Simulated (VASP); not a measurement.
Data:

```xyz
5
Lattice="3.6816 0.0000 0.0000 -1.8408 3.1883 0.0000 0.0000 0.0000 6.5655" Properties=species:S:1:pos:R:3 pbc="T T T"
Ca     0.0000     0.0000     0.0000
Mn     0.0000     2.1256     4.0916
Mn     1.8408     1.0628     2.4740
P      1.8408     1.0628     4.6568
P      0.0000     2.1256     1.9087
```

Level of theory: LDA (Ceperley-Alder, Perdew-Zunger), VASP's LDA PAW potentials (set 64) (plane waves; VASP). Numerical set-up: 400 eV cut-off, Gaussian smearing of 0.050 eV, potentials Ca_sv Mn_pv P.

The run has a spin-polarised start. Other spin orders were not tried in this run.

Question: Give the spin-up energies of bands 14 to 27 at the high-symmetry points, in eV from the Fermi level.

Answer: 
```tsv
band	Γ	M	K	A	L	H
14	-4.07	-5.12	-4.87	-4.16	-5.44	-4.88
15	-4.07	-4.05	-4.63	-4.16	-3.83	-4.33
16	-3.82	-3.35	-3.83	-3.73	-3.21	-4.22
17	-3.82	-3.10	-3.18	-3.73	-3.14	-3.19
18	-3.72	-2.86	-3.18	-3.69	-2.95	-3.19
19	-1.65	-1.98	-2.50	-1.51	-2.08	-2.36
20	-1.65	-1.89	-2.16	-1.51	-1.68	-2.14
21	-0.76	-1.48	-1.18	-0.66	-1.47	-1.26
22	-0.28	-0.89	-1.04	-0.43	-1.14	-1.15
23	-0.28	-0.49	-1.04	-0.43	-0.60	-1.15
24	2.03	-0.49	-0.33	1.00	-0.58	-0.39
25	2.03	-0.40	-0.33	2.03	-0.38	-0.39
26	2.19	-0.26	0.43	2.03	0.12	0.99
27	3.38	0.85	0.43	3.04	1.87	0.99
```

Question: Give the spin-down energies of bands 14 to 27 at the high-symmetry points, in eV from the Fermi level.

Answer: 
| band | Γ | M | K | A | L | H |
|---|---|---|---|---|---|---|
| 14 | -3.62 | -4.93 | -4.71 | -3.73 | -5.30 | -4.73 |
| 15 | -3.62 | -3.80 | -4.53 | -3.73 | -3.54 | -4.15 |
| 16 | -3.44 | -3.02 | -3.62 | -3.65 | -3.02 | -4.10 |
| 17 | -3.40 | -3.00 | -2.99 | -3.29 | -2.85 | -2.97 |
| 18 | -3.40 | -2.55 | -2.99 | -3.29 | -2.69 | -2.97 |
| 19 | -1.04 | -1.49 | -1.92 | -0.86 | -1.46 | -1.77 |
| 20 | -1.04 | -1.36 | -1.42 | -0.86 | -1.18 | -1.40 |
| 21 | -0.12 | -0.78 | -0.52 | 0.05 | -0.73 | -0.67 |
| 22 | 0.48 | -0.27 | -0.52 | 0.27 | -0.70 | -0.67 |
| 23 | 0.48 | 0.07 | -0.33 | 0.27 | 0.11 | -0.43 |
| 24 | 2.29 | 0.26 | 0.44 | 1.21 | 0.12 | 0.45 |
| 25 | 2.46 | 0.28 | 0.44 | 2.26 | 0.50 | 0.45 |
| 26 | 2.46 | 0.36 | 1.04 | 2.26 | 0.71 | 1.56 |
| 27 | 3.64 | 1.49 | 1.04 | 3.64 | 2.24 | 1.56 |

In this ferromagnetic state it has no gap at this level: it comes out as a metal or semimetal. The real compound is an antiferromagnetic semiconductor, so these bands aren't those of its ground state.

The structure comes from a computed database's CaMn2P2 entry (P-3m1); how it stands against other phases isn't given here. It was relaxed first, which changed the volume by -9 %.
